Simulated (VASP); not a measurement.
# Settings for CS₂: excitations by TDDFT

CS₂, molecule in box, 3 atoms in the cell. PBE, TDDFT by the Casida equation; PAW potentials S, C (PBE set). VASP 6.6.1.

Wanted: first excitation within 0.05 eV.

Kernel: local xc kernel.

POSCAR of the starting run:
```
CS2
1.0
   11.7000000000      0.0000000000      0.0000000000
    0.0000000000     11.7000000000      0.0000000000
    0.0000000000      0.0000000000     11.7000000000
S C
2 1
Direct
    0.6159829094      0.4866666667      0.5623162410
    0.3840170940      0.5133333333      0.4376837590
    0.4999999966      0.5000000000      0.5000000000
```

The series start from Conduction bands in the pairs: 36; Valence bands in the pairs: 6; Vacuum around the molecule (Å): 9; Plane-wave cutoff (eV): 400. Each series keeps the choices made before it, and each single choice may use up half of a tolerance. Times cover all steps of a run.

## Conduction bands in the pairs

| Conduction bands in the pairs | First excitation (eV) | Time (s) |
|---|---|---|
| 4 | 3.984 | 88 |
| 12 | 3.984 | 88 |
| 24 | 3.984 | 89 |
| 36 | 3.984 | 90 |
| 60 | 3.984 | 89 |
| 100 (reference) | 3.984 | 112 |

Chosen: 4, the loosest value from which every tighter one stays within half of the tolerance.

## Valence bands in the pairs

| Valence bands in the pairs | First excitation (eV) | Time (s) |
|---|---|---|
| 1 | 4.154 | 87 |
| 3 | 3.984 | 87 |
| 6 (reference) | 3.984 | 88 |

Chosen: 3.

## Vacuum around the molecule (Å)

| Vacuum around the molecule (Å) | First excitation (eV) |
|---|---|
| 6 | 3.998 |
| 9 | 3.984 |
| 12 (reference) | 3.983 |

Chosen: 6.

## Plane-wave cutoff (eV)

| Plane-wave cutoff (eV) | First excitation (eV) |
|---|---|
| 280 | 4.031 |
| 340 | 4.005 |
| 400 | 3.998 |
| 480 (reference) | 3.995 |

Chosen: 340.

## All choices together

| Input | First excitation (eV) |
|---|---|
| one pair of orbitals (naive) | 7.378 |
| chosen settings | 4.005 |
| reference settings throughout | 3.981 |

The tolerance is met.

## The input

INCAR.step1:
```
PREC = Accurate
ENCUT = 340
ISMEAR = 0
SIGMA = 0.02
EDIFF = 1E-7
LASPH = True
LWAVE = True
LCHARG = False
LOPTICS = True
ALGO = Normal
NBANDS = 48
NEDOS = 2000
CSHIFT = 0.1
GGA = PE
```

INCAR.step2:
```
PREC = Accurate
ENCUT = 340
ISMEAR = 0
SIGMA = 0.02
EDIFF = 1E-7
LASPH = True
LWAVE = False
LCHARG = False
ALGO = TDHF
NBANDS = 48
NBANDSO = 3
NBANDSV = 4
IBSE = 2
NBSEEIG = 6
LHARTREE = True
LADDER = False
LFXC = True
ENCUTGW = 150
GGA = PE
PRECFOCK = Fast
ANTIRES = 0
OMEGAMAX = 25
CSHIFT = 0.15
NOMEGA = 1000
ISTART = 1
```

KPOINTS:
```
k-points
0
Gamma
  1 1 1
```

POSCAR:
```
CS2
1.0
    8.7000000000      0.0000000000      0.0000000000
    0.0000000000      8.7000000000      0.0000000000
    0.0000000000      0.0000000000      8.7000000000
S C
2 1
Direct
    0.6559770161      0.4820689655      0.5838046000
    0.3440229885      0.5179310345      0.4161954000
    0.4999999954      0.5000000000      0.5000000000
```

Commands (each step's output is kept before the next begins):
```
cat potpaw_PBE.64/S/POTCAR potpaw_PBE.64/C/POTCAR > POTCAR
cp INCAR.step1 INCAR
mpirun -np 4 vasp_gam > vasp.out
cp INCAR.step2 INCAR
mpirun -np 4 vasp_gam > vasp.out
```

The chosen input took VASP 6.6.1 16 s on 4 cores (Intel Xeon Platinum 8259CL @ 2.50GHz (Skylake/Cascade Lake)), a shared host.
